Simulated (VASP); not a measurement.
These are PBE GGA, VASP's PBE PAW potentials (set 64) (plane waves; VASP 6.6.1) values and carry that method's errors.

VASP input:

### POSCAR
```
RbBr(100) slab
1
    4.9667633738     0.0000000000     0.0000000000
    0.0000000000     4.9667633738     0.0000000000
   -0.0000000000    -0.0000000000    36.3640570443
Br Rb
6 6
Direct
  0.0000000000   0.5000000000   0.2585510000
  0.0000000000   0.5000000000   0.4517100000
  0.5000000000   0.0000000000   0.3551300000
  0.0000000000   0.5000000000   0.6448700000
  0.5000000000   0.0000000000   0.5482900000
  0.5000000000   0.0000000000   0.7414490000
  0.5000000000   0.0000000000   0.2585510000
  0.0000000000   0.5000000000   0.3551300000
  0.5000000000   0.0000000000   0.4517100000
  0.0000000000   0.5000000000   0.5482900000
  0.5000000000   0.0000000000   0.6448700000
  0.0000000000   0.5000000000   0.7414490000
```

INCAR:
```
# general
SYSTEM =RbBr(100) slab
PREC   =Normal
ENCUT  =400
LREAL  =.FALSE.
LASPH  =.TRUE.

# electronic loop
EDIFF  =1E-5
NELM   =100
NELMIN =4
ALGO   =Normal
LMAXMIX=4

# smearing
ISMEAR =0
SIGMA  =0.05

# functional
GGA    =PE

# ions
IBRION =2
NSW    =50
ISIF   =2
EDIFFG =-0.03

# output
LWAVE  =.TRUE.
LCHARG =.FALSE.

# other
LDIPOL =.TRUE.
IDIPOL =3
DIPOL  =0.5 0.5 0.5
```

KPOINTS:
```
K-points
0
G
4 4 1
0 0 0
```

POTCAR, in this order: Br Rb_sv (PBE.64 set). Program: vasp_std.

Output of the run:

**OUTCAR**
```
 ion  position               nearest neighbor table
   1  0.000  0.500  0.259-   8 3.51   7 3.51   7 3.51   7 3.51   7 3.51
   2  0.000  0.500  0.452-   9 3.51   9 3.51   9 3.51   9 3.51   8 3.51  10 3.51
   3  0.500  0.000  0.355-   7 3.51   8 3.51   8 3.51   8 3.51   8 3.51   9 3.51
   4  0.000  0.500  0.645-  12 3.51  11 3.51  11 3.51  11 3.51  11 3.51  10 3.51
   5  0.500  0.000  0.548-  10 3.51  10 3.51  10 3.51  10 3.51  11 3.51   9 3.51
   6  0.500  0.000  0.741-  11 3.51  12 3.51  12 3.51  12 3.51  12 3.51
   7  0.500  0.000  0.259-   3 3.51   1 3.51   1 3.51   1 3.51   1 3.51   8 4.97   8 4.97   8 4.97
                             8 4.97
   8  0.000  0.500  0.355-   1 3.51   3 3.51   3 3.51   3 3.51   3 3.51   2 3.51   7 4.97   7 4.97
                             7 4.97   7 4.97   9 4.97   9 4.97   9 4.97   9 4.97
   9  0.500  0.000  0.452-   2 3.51   2 3.51   2 3.51   2 3.51   3 3.51   5 3.51   8 4.97   8 4.97
                             8 4.97   8 4.97  10 4.97  10 4.97  10 4.97  10 4.97
  10  0.000  0.500  0.548-   5 3.51   5 3.51   5 3.51   5 3.51   4 3.51   2 3.51  11 4.97  11 4.97
                            11 4.97  11 4.97   9 4.97   9 4.97   9 4.97   9 4.97
  11  0.500  0.000  0.645-   6 3.51   4 3.51   4 3.51   4 3.51   4 3.51   5 3.51  12 4.97  12 4.97
                            12 4.97  12 4.97  10 4.97  10 4.97  10 4.97  10 4.97
  12  0.000  0.500  0.741-   4 3.51   6 3.51   6 3.51   6 3.51   6 3.51  11 4.97  11 4.97  11 4.97
                            11 4.97
  LATTYP: Found a simple tetragonal cell.
 ALAT       =     4.9667633738
 C/A-ratio  =     7.3214796654
 Subroutine PRICEL returns:
 Original cell was already a primitive cell.
 Subroutine GETGRP returns: Found 16 space group operations
The static configuration has the point symmetry D_2d.
 The point group associated with its full space group is D_4h.
The dynamic configuration has the point symmetry D_2d.
 Subroutine INISYM returns: Found 16 space group operations
 Subroutine IBZKPT returns following result:
 Found      6 irreducible k-points:

 Following reciprocal coordinates:
            Coordinates               Weight
  0.000000  0.000000  0.000000      1.000000
  0.250000  0.000000  0.000000      4.000000
  0.500000  0.000000  0.000000      2.000000
  0.250000  0.250000  0.000000      4.000000
  0.500000  0.250000  0.000000      4.000000
  0.500000  0.500000  0.000000      1.000000
...
```

### OSZICAR
```
       N       E                     dE             d eps       ncg     rms          rms(c)
DAV:   1     0.774202889617E+03    0.77420E+03   -0.32124E+04   732   0.106E+03
DAV:   2     0.736476383628E+02   -0.70056E+03   -0.68527E+03   957   0.253E+02
DAV:   3    -0.348663302698E+02   -0.10851E+03   -0.10829E+03   880   0.968E+01
DAV:   4    -0.380451723711E+02   -0.31788E+01   -0.31753E+01   824   0.221E+01
DAV:   5    -0.382415630218E+02   -0.19639E+00   -0.19636E+00  1183   0.364E+00    0.626E+00
DAV:   6    -0.366063871990E+02    0.16352E+01   -0.31867E+00   790   0.400E+00    0.434E+00
DAV:   7    -0.363675809314E+02    0.23881E+00   -0.13806E+00   879   0.272E+00    0.231E+00
DAV:   8    -0.364015525868E+02   -0.33972E-01   -0.15419E-01   888   0.124E+00    0.377E-01
DAV:   9    -0.364003696088E+02    0.11830E-02   -0.31658E-02   856   0.431E-01    0.232E-01
DAV:  10    -0.364000472558E+02    0.32235E-03   -0.12929E-02   792   0.379E-01    0.883E-02
DAV:  11    -0.364004374657E+02   -0.39021E-03   -0.23008E-03   943   0.128E-01    0.636E-02
DAV:  12    -0.364015651132E+02   -0.11276E-02   -0.59421E-04   784   0.879E-02    0.367E-02
DAV:  13    -0.364025030775E+02   -0.93796E-03   -0.45124E-04   775   0.701E-02    0.222E-02
DAV:  14    -0.364035247984E+02   -0.10217E-02   -0.38775E-04   734   0.593E-02    0.115E-02
DAV:  15    -0.364039504728E+02   -0.42567E-03   -0.73709E-05   688   0.249E-02    0.120E-02
DAV:  16    -0.364039771181E+02   -0.26645E-04   -0.35706E-06   496   0.647E-03    0.105E-02
DAV:  17    -0.364043571696E+02   -0.38005E-03   -0.26503E-05   568   0.154E-02    0.659E-03
DAV:  18    -0.364046232874E+02   -0.26612E-03   -0.43445E-05   639   0.167E-02    0.120E-02
DAV:  19    -0.364046281952E+02   -0.49078E-05   -0.44678E-06   511   0.667E-03
   1 F= -.36404628E+02 E0= -.36404628E+02  d E =-.364046E+02
       N       E                     dE             d eps       ncg     rms          rms(c)
DAV:   1    -0.364049752247E+02   -0.35194E-03   -0.43434E-02   732   0.546E-01    0.456E-02
DAV:   2    -0.364051028500E+02   -0.12763E-03   -0.11746E-03   776   0.105E-01    0.189E-02
DAV:   3    -0.364051201996E+02   -0.17350E-04   -0.60318E-05   608   0.176E-02    0.127E-02
DAV:   4    -0.364051396629E+02   -0.19463E-04   -0.65556E-06   479   0.108E-02    0.746E-03
DAV:   5    -0.364051654819E+02   -0.25819E-04   -0.66003E-06   471   0.983E-03    0.277E-03
DAV:   6    -0.364051877212E+02   -0.22239E-04   -0.29869E-06   463   0.573E-03    0.129E-03
DAV:   7    -0.364051949801E+02   -0.72589E-05   -0.10776E-06   496   0.286E-03
   2 F= -.36405195E+02 E0= -.36405195E+02  d E =-.566785E-03
       N       E                     dE             d eps       ncg     rms          rms(c)
DAV:   1    -0.364053491178E+02   -0.16140E-03   -0.39129E-01   713   0.164E+00    0.136E-01
DAV:   2    -0.364062971586E+02   -0.94804E-03   -0.10601E-02   792   0.315E-01    0.562E-02
DAV:   3    -0.364063197743E+02   -0.22616E-04   -0.56939E-04  1008   0.522E-02    0.386E-02
DAV:   4    -0.364063094340E+02    0.10340E-04   -0.29712E-05   648   0.245E-02    0.232E-02
DAV:   5    -0.364063142243E+02   -0.47903E-05   -0.31491E-05   640   0.262E-02
   3 F= -.36406314E+02 E0= -.36406314E+02  d E =-.168603E-02
       N       E                     dE             d eps       ncg     rms          rms(c)
DAV:   1    -0.364034266147E+02    0.28828E-02   -0.15669E+00   710   0.328E+00    0.277E-01
DAV:   2    -0.364072429127E+02   -0.38163E-02   -0.42705E-02   776   0.631E-01    0.113E-01
DAV:   3    -0.364073185439E+02   -0.75631E-04   -0.22872E-03  1024   0.105E-01    0.772E-02
DAV:   4    -0.364072607633E+02    0.57781E-04   -0.12822E-04   792   0.494E-02    0.465E-02
DAV:   5    -0.364072585302E+02    0.22331E-05   -0.12220E-04   776   0.502E-02    0.157E-02
DAV:   6    -0.364073003678E+02   -0.41838E-04   -0.72325E-05   688   0.277E-02    0.100E-02
DAV:   7    -0.364073080217E+02   -0.76539E-05   -0.88460E-06   528   0.830E-03
   4 F= -.36407308E+02 E0= -.36407308E+02  d E =-.267983E-02
```

File OUTCAR:
```
------------------------ aborting loop because EDIFF is reached ----------------------------------------
  FORCE on cell =-STRESS in cart. coord.  units (eV):
  Direction    XX          YY          ZZ          XY          YZ          ZX
  --------------------------------------------------------------------------------------
  Total       -0.8257441     -0.8257441     -0.2850352      0.0000000      0.0000000      0.0000000
  in kB       -1.4748124     -1.4748124     -0.5090843      0.0000000      0.0000000      0.0000000
  external PRESSURE =      -1.1529030 kB  Pullay stress =       0.0000000 kB
  volume of cell :      897.06
      direct lattice vectors                 reciprocal lattice vectors
     4.966763374  0.000000000  0.000000000     0.201338362  0.000000000  0.000000000
     0.000000000  4.966763374  0.000000000     0.000000000  0.201338362  0.000000000
     0.000000000  0.000000000 36.364057044     0.000000000  0.000000000  0.027499682
  FREE ENERGIE OF THE ION-ELECTRON SYSTEM (eV)
  ---------------------------------------------------
  free  energy   TOTEN  =       -36.4073080217 eV

  energy  without entropy=      -36.4073080217  energy(sigma->0) =      -36.40730802

 reached required accuracy - stopping structural energy minimisation
```
(Selected blocks of OUTCAR.)

CONTCAR:
```
RbBr(100) slab
   1.00000000000000
     4.9667633738000001    0.0000000000000000    0.0000000000000000
     0.0000000000000000    4.9667633738000001    0.0000000000000000
     0.0000000000000000    0.0000000000000000   36.3640570442999973
  Br              Rb
     6     6
Direct
     1.0000000000000000    0.5000000000000000    0.2582192601865462
     1.0000000000000000    0.5000000000000000    0.4517372526506739
     0.5000000000000000    1.0000000000000000    0.3548063502154979
     1.0000000000000000    0.5000000000000000    0.6451936497845021
     0.5000000000000000    1.0000000000000000    0.5482627473493261
     0.5000000000000000    1.0000000000000000    0.7417807398134538
     0.5000000000000000    1.0000000000000000    0.2593570062135223
     1.0000000000000000    0.5000000000000000    0.3549527258772751
     0.5000000000000000    0.0000000000000000    0.4517235312641090
     1.0000000000000000    0.5000000000000000    0.5482764687358910
     0.5000000000000000    1.0000000000000000    0.6450472741227250
     1.0000000000000000    0.5000000000000000    0.7406429937864778
```

The cell is a thin slab with vacuum, built from RbBr (rock salt): (100) face.
